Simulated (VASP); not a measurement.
A snapshot from molecular dynamics of BaTiO₃, step 101; the first frame, the perfect lattice, has an electronic free energy F (no ionic kinetic energy) of -7.764 eV/atom. The Γ point alone samples so small a cell crudely.

Input:

```
BaTiO3
1.0
    8.00000     0.00000     0.00000
    0.00000     8.00000     0.00000
    0.00000     0.00000     8.00000
Ba Ti O
8 8 24
Direct
  0.00123   0.99266   0.00825
  0.99456   0.99518   0.49767
  0.99884   0.50895   0.00539
  0.99887   0.50287   0.49538
  0.49887   0.99940   0.99980
  0.50638   0.98864   0.49902
  0.50535   0.50360   0.01396
  0.49959   0.50295   0.49256
  0.22838   0.26089   0.25380
  0.22900   0.26597   0.74479
  0.24594   0.76425   0.24300
  0.23866   0.76377   0.71965
  0.73534   0.25971   0.24554
  0.72274   0.25878   0.74676
  0.73665   0.74788   0.22849
  0.75178   0.76566   0.72161
  0.26143   0.99723   0.26169
  0.01842   0.22224   0.26889
  0.24579   0.23950   0.00964
  0.24760   0.97873   0.74660
  0.00333   0.23498   0.74633
  0.27024   0.23883   0.50918
  0.27285   0.49153   0.26238
  0.03243   0.73142   0.25645
  0.26602   0.75219   0.02152
  0.25920   0.48331   0.75518
  0.00851   0.74773   0.73186
  0.28042   0.72780   0.50701
  0.77304   0.98790   0.25145
  0.51648   0.21878   0.25761
  0.76909   0.25937   0.01294
  0.76950   0.02671   0.76586
  0.49275   0.22692   0.74552
  0.74178   0.24556   0.51999
  0.77479   0.49414   0.26467
  0.51468   0.72763   0.26112
  0.75498   0.73986   0.00708
  0.75746   0.51841   0.75278
  0.51441   0.74308   0.76216
  0.75666   0.75544   0.50715
```

Level of theory: PBE GGA, VASP's PBE PAW potentials (set 64) (plane waves; VASP 6.6.1). Settings: PREC = Normal, LREAL = Auto, ISYM = 0, EDIFF = 1E-5, 400 eV cut-off, 1×1×1 Γ-centred mesh, Fermi-Dirac smearing of 0.069 eV, potentials Ba_sv Ti O.

**Question.** Give F per atom of this frame and the forces (eV/Å).

**Answer.** -7.773 eV/atom.
```
atom     Fx     Fy     Fz
----  -----  -----  -----
Ba1    0.06   0.80  -0.82
Ba2    0.23   1.09   0.08
Ba3    0.33  -0.41  -1.05
Ba4   -0.03  -0.51   0.72
Ba5   -0.36   0.24  -0.52
Ba6   -0.60   1.15  -0.06
Ba7   -1.03  -0.23  -1.62
Ba8    0.27  -1.00   1.19
Ti9    3.81  -0.13  -0.87
Ti10   0.16  -1.60  -0.36
Ti11   2.44   0.39   0.60
Ti12   0.96  -1.88   2.72
Ti13   0.77  -1.18  -0.55
Ti14   0.04   0.71  -0.54
Ti15   0.99   1.42   1.19
Ti16  -2.11  -0.65   3.74
O17    0.33  -0.60   0.37
O18   -3.75   0.70   0.11
O19    0.47  -0.06   0.29
O20    0.56   2.00   0.44
O21    0.34   0.57   0.10
O22   -0.41   0.05  -0.43
O23   -0.55  -0.54  -0.28
O24   -3.90  -0.13   0.59
O25    0.07  -0.55  -2.05
O26    0.06   2.33   0.56
O27   -0.63  -0.51   1.03
O28   -0.48   0.42  -1.87
O29   -0.57  -0.60   0.14
O30   -0.14   0.96  -0.24
O31   -0.11   0.07   0.59
O32   -0.41  -2.88   0.35
O33    1.14   0.32   1.20
O34    0.96   0.34  -1.54
O35   -0.54   0.08   0.00
O36   -0.11   0.62  -0.19
O37    0.57   0.19  -0.30
O38    0.30  -1.42   0.36
O39    0.57   0.52  -0.16
O40    0.30  -0.10  -2.93
```

The cell is a supercell, built from BaTiO3 (cubic perovskite, the ideal cubic form; the compound distorts at low or room temperature). Its lattice is the typed one, not relaxed at this level.
